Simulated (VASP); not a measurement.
# LuCd (Pm-3m) in VASP: further runs

Runs on LuCd. Level: PBEsol. Tasks: electric field gradients, single point.

Everything below comes from runs of VASP 6.6.1. Logs are shortened: lines on timing, memory, paths and dates and some standing lists are left out, and cuts for length are marked.

## (1) The cell of the first run

It takes space group Pm-3m (No. 221, cubic). The conventional cell has a = 3.607 Å, b = 3.607 Å, c = 3.607 Å, α = 90.00°, β = 90.00°, γ = 90.00°. Within 4.1 Å of Lu (site symmetry m-3m) lie 8 Cd at 3.12 Å and 6 Lu at 3.61 Å. Within 4.1 Å of Cd (site symmetry m-3m) lie 8 Lu at 3.12 Å and 6 Cd at 3.61 Å.

## (2) Electric field gradients, PBEsol

Input file INCAR:

```
SYSTEM = LuCd
ALGO = Normal
EDIFF = 1E-8
ENCUT = 520
GGA = PS
ISIF = 2
ISMEAR = -1
LASPH = .TRUE.
LCHARG = .FALSE.
LEFG = .TRUE.
LREAL = .FALSE.
LWAVE = .FALSE.
NBANDS = 26
NELM = 80
PREC = Accurate
SIGMA = 0.05
```

Input file KPOINTS:

```
k-points
0
G
  11 11 11
  0 0 0
```

Input file POSCAR:

```
LuCd
1.0
    3.6070620490      0.0000000000      0.0000000000
    0.0000000000      3.6070620490      0.0000000000
    0.0000000000      0.0000000000      3.6070620490
Lu Cd
1 1
Direct
    0.5000000000      0.5000000000      0.5000000000
    0.0000000000      0.0000000000      0.0000000000
```

Potentials or basis: VASP PAW PBE potentials, release 64 (Lu, Cd).

Command:

```console
$ cat potpaw_PBE.64/Lu/POTCAR potpaw_PBE.64/Cd/POTCAR > POTCAR
$ mpirun -np 1 vasp_std > vasp.out
```

OUTCAR:

```text
SYSTEM = LuCd
   EDIFF = 1E-8
   ENCUT = 520
   GGA = PS
   ISIF = 2
   ISMEAR = -1
   LASPH = .TRUE.
   LREAL = .FALSE.
   NELM = 80
   PREC = Accurate

 ion  position               nearest neighbor table
   1  0.500  0.500  0.500-   2 3.12   2 3.12   2 3.12   2 3.12   2 3.12   2 3.12   2 3.12   2 3.12

   2  0.000  0.000  0.000-   1 3.12   1 3.12   1 3.12   1 3.12   1 3.12   1 3.12   1 3.12   1 3.12

  LATTYP: Found a simple cubic cell.
 ALAT       =     3.6070620490

  Lattice vectors:

 A1 = (   3.6070620490,   0.0000000000,   0.0000000000)
 A2 = (   0.0000000000,   3.6070620490,   0.0000000000)
 A3 = (   0.0000000000,   0.0000000000,   3.6070620490)

Analysis of symmetry for initial positions (statically):
=====================================================================
 Subroutine PRICEL returns:
 Original cell was already a primitive cell.

 Routine SETGRP: Setting up the symmetry group for a
 simple cubic supercell.

 Subroutine GETGRP returns: Found 48 space group operations
 (whereof 48 operations were pure point group operations)
 out of a pool of 48 trial point group operations.

The static configuration has the point symmetry O_h .

Analysis of symmetry for dynamics (positions and initial velocities):
=====================================================================
 Subroutine PRICEL returns:
 Original cell was already a primitive cell.

 Routine SETGRP: Setting up the symmetry group for a
 simple cubic supercell.

 Subroutine GETGRP returns: Found 48 space group operations
 (whereof 48 operations were pure point group operations)
 out of a pool of 48 trial point group operations.

The dynamic configuration has the point symmetry O_h .

 Subroutine INISYM returns: Found 48 space group operations
 (whereof 48 operations are pure point group operations),
 and found     1 'primitive' translations

----------------------------------------------------------------------------------------

                                     Primitive cell

  volume of cell :      46.9311

  direct lattice vectors                    reciprocal lattice vectors
     3.607062049  0.000000000  0.000000000     0.277233933  0.000000000  0.000000000
     0.000000000  3.607062049  0.000000000     0.000000000  0.277233933  0.000000000
     0.000000000  0.000000000  3.607062049     0.000000000  0.000000000  0.277233933

  length of vectors
     3.607062049  3.607062049  3.607062049     0.277233933  0.277233933  0.277233933

  position of ions in fractional coordinates (direct lattice)
     0.500000000  0.500000000  0.500000000
     0.000000000  0.000000000  0.000000000

  ion indices of the primitive-cell ions
   primitive index   ion index
                 1           1
                 2           2

----------------------------------------------------------------------------------------

 KPOINTS: k-points

Automatic generation of k-mesh.
 Grid dimensions read from file:
 generate k-points for:   11   11   11

 Generating k-lattice:

  Cartesian coordinates                     Fractional coordinates (reciprocal lattice)
     0.025203085  0.000000000  0.000000000     0.090909091  0.000000000  0.000000000
     0.000000000  0.025203085  0.000000000     0.000000000  0.090909091  0.000000000
     0.000000000  0.000000000  0.025203085     0.000000000  0.000000000  0.090909091

  Length of vectors
     0.025203085  0.025203085  0.025203085

  Shift w.r.t. Gamma in fractional coordinates (k-lattice)
     0.000000000  0.000000000  0.000000000

 Subroutine IBZKPT returns following result:
 ===========================================

 Found     56 irreducible k-points:

 Following reciprocal coordinates:
            Coordinates               Weight
  0.000000  0.000000  0.000000      1.000000
  0.090909  0.000000  0.000000      6.000000
  0.181818  0.000000  0.000000      6.000000
  0.272727  0.000000  0.000000      6.000000
  0.363636  0.000000  0.000000      6.000000
  0.454545  0.000000  0.000000      6.000000
[... 16 lines left out ...]
  0.181818  0.090909  0.090909     24.000000
  0.272727  0.090909  0.090909     24.000000
 [... further k-points ...]
   k-points           NKPTS =     56   k-points in BZ     NKDIM =     56   number of bands    NBANDS=     26
   number of dos      NEDOS =    301   number of ions     NIONS =      2
   total plane-waves  NPLWV =  21952
   dimension x,y,z NGX =    28 NGY =   28 NGZ =   28
   dimension x,y,z NGXF=    56 NGYF=   56 NGZF=   56
   ions per type =               1   1
   NGX,Y,Z   is equivalent  to a cutoff of  12.90, 12.90, 12.90 a.u.
   NGXF,Y,Z  is equivalent  to a cutoff of  25.81, 25.81, 25.81 a.u.
 SYSTEM =  LuCd
   PREC   = accura    normal or accurate (medium, high low for compatibility)
   ISTART =      0    job   : 0-new  1-cont  2-samecut
   ICHARG =      2    charge: 1-file 2-atom 10-const
   ISPIN  =      1    spin polarized calculation?
   LNONCOLLINEAR =      F non collinear calculations
   LSORBIT =      F    spin-orbit coupling
   LASPH  =      T    aspherical Exc in radial PAW
   ENCUT  =  520.0 eV  38.22 Ry    6.18 a.u.   6.71  6.71  6.71*2*pi/ulx,y,z
   NELM   =     80;   NELMIN=  2; NELMDL= -5     # of ELM steps
   EDIFF  = 0.1E-07   stopping-criterion for ELM
   LREAL  =      F    real-space projection
   EDIFFG = 0.1E-06   stopping-criterion for IOM
   NSW    =      0    number of steps for IOM
   IBRION =     -1    ionic relax: 0-MD 1-quasi-New 2-CG
   NFREE  =      0    steps in history (QN), initial steepest desc. (CG)
   ISIF   =      2    stress and relaxation
   ISYM   =      2    0-nonsym 1-usesym 2-fastsym
   POTIM  = 0.5000    time-step for ionic-motion
   TEBEG  =    0.0;   TEEND  =   0.0 temperature during run
   PSTRESS=    0.0 pullay stress
   NELECT =      37.0000    total number of electrons
   NUPDOWN=      -1.0000    fix difference up-down
   EMIN   =  10.00;   EMAX   =-10.00  energy-range for DOS
   EFERMI =   0.00;   METHOD = LEGACY
   ISMEAR =    -1;   SIGMA  =   0.05  broadening in eV -4-tet -1-fermi 0-gaus
   EFERMI_NEDOS =   21; number of points for ismear=-14 and -15
   IALGO  =     38    algorithm
   IMIX   =      4    mixing-type and parameters
     AMIX     =   0.40;   BMIX     =  1.00
     AMIX_MAG =   1.60;   BMIX_MAG =  1.00
  volume/ion in A,a.u.               =      23.47       158.35
  Fermi-wavevector in a.u.,A,eV,Ry     =   1.512360  2.857946 31.119683  2.287232
  Thomas-Fermi vector in A             =   2.622294
   LORBIT       =      0    0 simple, 1 ext, 2 COOP (PROOUT), +10 PAW based schemes
   GGA     = PS    functional components
   LHFCALC =     F    Hartree Fock is set to
   AEXX    =    0.0000 exact exchange contribution
   IVDW    =     0    specifies the selected vdW correction
   LEPSILON=     F    determine dielectric tensor
   LRPA    =     F    only Hartree local field effects (RPA)
 non-spin polarized calculation
  energy-cutoff  :      520.00
  volume of cell :       46.93
 maximum number of plane-waves:      1281
 NGX is ok and might be reduce to    28
   NGX = 13   NGY = 13   NGZ = 13

 number of electron      37.0000003 magnetization

 Free energy of the ion-electron system (eV)
  ---------------------------------------------------
  ext. energy  EPLUGINS =         0.00000000
  ---------------------------------------------------
  free energy    TOTEN  =        -6.77377547 eV

  energy without entropy =       -6.76360865  energy(sigma->0) =       -6.76869206

 E-fermi :   2.8435     XC(G=0): -11.3700

 val. band max:        2.8327726174   @ k =   0.1818   0.1818   0.0909
 cond. band min:       2.9010179851   @ k =   0.1818   0.1818   0.1818
 fundamental gap:      0.0682453676
 Fermi energy:         2.8435313617

 k-point     1 :       0.0000    0.0000    0.0000
  band No.  band energies     occupation
      1     -53.7909      2.00000
      2     -24.3755      2.00000
      3     -24.3755      2.00000
      4     -24.3755      2.00000
      5      -6.0770      2.00000
      6      -6.0770      2.00000
[... 18 lines left out ...]
     25       7.5442      0.00000
     26      11.4282      0.00000

 k-point     2 :       0.0909    0.0000    0.0000
  band No.  band energies     occupation
      1     -53.7905      2.00000
      2     -24.3904      2.00000
      3     -24.3744      2.00000
      4     -24.3744      2.00000
      5      -6.0704      2.00000
      6      -6.0483      2.00000
[... 18 lines left out ...]
     25       8.4750      0.00000
     26      11.9960      0.00000

 k-point     3 :       0.1818    0.0000    0.0000
  band No.  band energies     occupation
      1     -53.7893      2.00000
      2     -24.4301      2.00000
      3     -24.3715      2.00000
      4     -24.3715      2.00000
      5      -6.0526      2.00000
      6      -5.9727      2.00000
[... 18 lines left out ...]
     25       9.5852      0.00000
     26      12.8444      0.00000

 k-point     4 :       0.2727    0.0000    0.0000
  band No.  band energies     occupation
      1     -53.7878      2.00000
      2     -24.4816      2.00000
      3     -24.3677      2.00000
      4     -24.3677      2.00000
      5      -6.0292      2.00000
      6      -5.8759      2.00000
[... 18 lines left out ...]
     25      10.7575      0.00000
     26      12.6317      0.00000

 k-point     5 :       0.3636    0.0000    0.0000
  band No.  band energies     occupation
      1     -53.7863      2.00000
      2     -24.5283      2.00000
      3     -24.3642      2.00000
      4     -24.3642      2.00000
      5      -6.0075      2.00000
      6      -5.7886      2.00000
[... 18 lines left out ...]
     25      11.9808      0.00000
     26      11.9808      0.00000

 k-point     6 :       0.4545    0.0000    0.0000
  band No.  band energies     occupation
      1     -53.7855      2.00000
      2     -24.5558      2.00000
      3     -24.3621      2.00000
      4     -24.3621      2.00000
      5      -5.9945      2.00000
      6      -5.7981      2.00000
[... 427 lines left out ...]
 k-point    21 :       0.4545    0.4545    0.0000
  band No.  band energies     occupation
      1     -53.7803      2.00000
      2     -24.5304      2.00000
      3     -24.5299      2.00000
      4     -24.3450      2.00000
      5      -6.1391      2.00000
      6      -5.9084      2.00000
[... 18 lines left out ...]
     25      10.2166      0.00000
     26      11.3365      0.00000

 k-point    22 :       0.0909    0.0909    0.0909
  band No.  band energies     occupation
      1     -53.7896      2.00000
      2     -24.3900      2.00000
      3     -24.3871      2.00000
      4     -24.3871      2.00000
      5      -6.0244      2.00000
      6      -6.0244      2.00000
[... 18 lines left out ...]
     25       8.6170      0.00000
     26      13.2430      0.00000

 k-point    23 :       0.1818    0.0909    0.0909
  band No.  band energies     occupation
      1     -53.7884      2.00000
      2     -24.4275      2.00000
      3     -24.3855      2.00000
      4     -24.3841      2.00000
      5      -6.0090      2.00000
      6      -5.9477      2.00000
[... 18 lines left out ...]
     25       9.5799      0.00000
     26      13.8926      0.00000

 k-point    24 :       0.2727    0.0909    0.0909
  band No.  band energies     occupation
      1     -53.7869      2.00000
      2     -24.4783      2.00000
      3     -24.3811      2.00000
      4     -24.3802      2.00000
      5      -5.9887      2.00000
      6      -5.8500      2.00000
[... 18 lines left out ...]
     25      10.7027      0.00000
     26      13.0571      0.00000

 [... further k-points ...]

------------------------ aborting loop because EDIFF is reached ----------------------------------------

  FORCE on cell =-STRESS in cart. coord.  units (eV):
  Direction    XX          YY          ZZ          XY          YZ          ZX
  --------------------------------------------------------------------------------------
  -------------------------------------------------------------------------------------
  Total        0.0648149      0.0648149      0.0648149     -0.0000000      0.0000000     -0.0000000
  in kB        2.2127109      2.2127109      2.2127109     -0.0000000      0.0000000     -0.0000000
  external PRESSURE =       2.2127109 kB  Pullay stress =       0.0000000 kB

 VOLUME and BASIS-vectors are now :
 -----------------------------------------------------------------------------
  energy-cutoff  :      520.00
  volume of cell :       46.93
      direct lattice vectors                 reciprocal lattice vectors
     3.607062049  0.000000000  0.000000000     0.277233933  0.000000000  0.000000000
     0.000000000  3.607062049  0.000000000     0.000000000  0.277233933  0.000000000
     0.000000000  0.000000000  3.607062049     0.000000000  0.000000000  0.277233933

 POSITION                                       TOTAL-FORCE (eV/Angst)
 -----------------------------------------------------------------------------------
      1.80353      1.80353      1.80353         0.000000      0.000000      0.000000
      0.00000      0.00000      0.00000         0.000000      0.000000      0.000000
 -----------------------------------------------------------------------------------
    total drift:                                0.000000      0.000000      0.000000

  FREE ENERGIE OF THE ION-ELECTRON SYSTEM (eV)
  ---------------------------------------------------
  free  energy   TOTEN  =        -6.7737754716 eV

  energy  without entropy=       -6.7636086512  energy(sigma->0) =       -6.76869206

 Electric field gradients (V/A^2)
---------------------------------------------------------------------
 ion       V_xx      V_yy      V_zz      V_xy      V_xz      V_yz
---------------------------------------------------------------------
   1       0.000     0.000     0.000    -0.000     0.000     0.000
   2       0.000     0.000     0.000    -0.000    -0.000    -0.000
---------------------------------------------------------------------

 Electric field gradients after diagonalization (V/A^2)
 (convention: |V_zz| > |V_xx| > |V_yy|)
----------------------------------------------------------------------
 ion       V_xx      V_yy      V_zz     asymmetry (V_yy - V_xx)/ V_zz
----------------------------------------------------------------------
   1       0.000     0.000     0.000      -0.037
   2       0.000     0.000     0.000      -0.070
----------------------------------------------------------------------

           NMR quadrupolar parameters

 Cq : quadrupolar parameter    Cq=e*Q*V_zz/h
 eta: asymmetry parameters     (V_yy - V_xx)/ V_zz
 Q  : nuclear electric quadrupole moment in mb (millibarn)
----------------------------------------------------------------------
 ion       Cq(MHz)       eta       Q (mb)
----------------------------------------------------------------------
   1       0.000      -0.037       1.000
   2       0.000      -0.070       1.000
----------------------------------------------------------------------
```

Run time: 60 s. Hardware: 1 thread of AMD EPYC 7R13 (Zen 3), shared host; peak memory 0.19 GiB.

Results:

```yaml
Free_energy: -6.7738 eV
Pressure: 0.2 GPa
Band_gap_on_the_k_mesh: zero (an odd number of electrons rules out a gap without spin polarisation)
Largest_electric_field_gradient_by_atom: under 0.05 V/Å² on every atom
```

Caveat: the PAW data sets were made with another functional, which shifts forces and pressure a little; spin-orbit coupling is left out, which moves the levels of the heavy elements.

[end of part 1 of 2]

The gap in the log of VASP goes by the Fermi energy; the results here count the filled bands.